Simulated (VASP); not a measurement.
Energy against volume of NbN (rock salt). Level of theory: rev-vdW-DF2, VASP's PBE PAW potentials (set 64) (plane waves; VASP). Numerical set-up: 520 eV cut-off, 14×14×14 Γ-centred mesh, first-order Methfessel-Paxton smearing of 0.10 eV, potentials Nb_sv N.

| V (Å³/atom) | E (eV/atom) |
|---|---|
| 10.358 | -8.60254 |
| 10.679 | -8.61324 |
| 10.999 | -8.60474 |
| 11.320 | -8.57991 |

**Question.** Fit these four points and predict the energy of the run at 10.038 Å³/atom.

**Answer.** A cubic in V^(−2/3), the third-order Birch-Murnaghan form, passes through the four points with V0 = 10.69 Å³/atom and B0 = 318 GPa, and gives -8.5693 eV/atom there. The run gave -8.5693 eV/atom, +0.0 meV/atom from the fit; all five points give B0 = 318 GPa.

The compound is NbN in the rock salt structure, the cubic δ form, which competes with hexagonal ones. It was relaxed first.
